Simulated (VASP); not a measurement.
These are r2SCAN meta-GGA, VASP's PBE PAW potentials (set 64) (plane waves; VASP 6.6.1) values and carry that method's errors.

Input for VASP

POSCAR:
```
NaYS2
1
    1.9857827922     1.1464924578     6.6047863022
   -1.9857827922     1.1464924578     6.6047863022
    0.0000000000    -2.2929849155     6.6047863022
Na Y S
1 1 2
Direct
  0.0000000000   0.0000000000   0.0000000000
  0.5000000000   0.5000000000   0.5000000000
  0.2429918504   0.2429918504   0.2429918504
  0.7570081496   0.7570081496   0.7570081496
```

INCAR:
```
SYSTEM=NaYS2
PREC=Accurate; ENCUT=400; LREAL=.FALSE.
LASPH=.TRUE.; NBANDS=57
EDIFF=1E-7; NELM=100; ALGO=Normal
LMAXMIX=4; LMIXTAU=.TRUE.
ISMEAR=0; SIGMA=0.01
METAGGA=R2SCAN
LWAVE=.FALSE.; LCHARG=.FALSE.; NEDOS=1001
LOPTICS=.TRUE.; LPEAD=.TRUE.; CSHIFT=0.1
```

File KPOINTS:
```
Automatic mesh
0
Gamma
8 8 8
0 0 0
```

POTCAR, in this order: Na_pv Y_sv S (PBE.64 set). Program: vasp_std.

**Question.** What will the output report for the number of irreducible k-points (NKPTS), largest plane-wave count, number of space-group operations, FFT grid (NGX, NGY, NGZ)?

**Answer.** 
```
Quantity                                       Value
--------------------------------------  ------------
number of irreducible k-points (NKPTS)            65
largest plane-wave count                        1671
number of space-group operations                  12
FFT grid (NGX, NGY, NGZ)                48 × 48 × 48
```

The structure comes from a computed database's NaYS2 entry (R-3m); how it stands against other phases isn't given here. It was relaxed first.
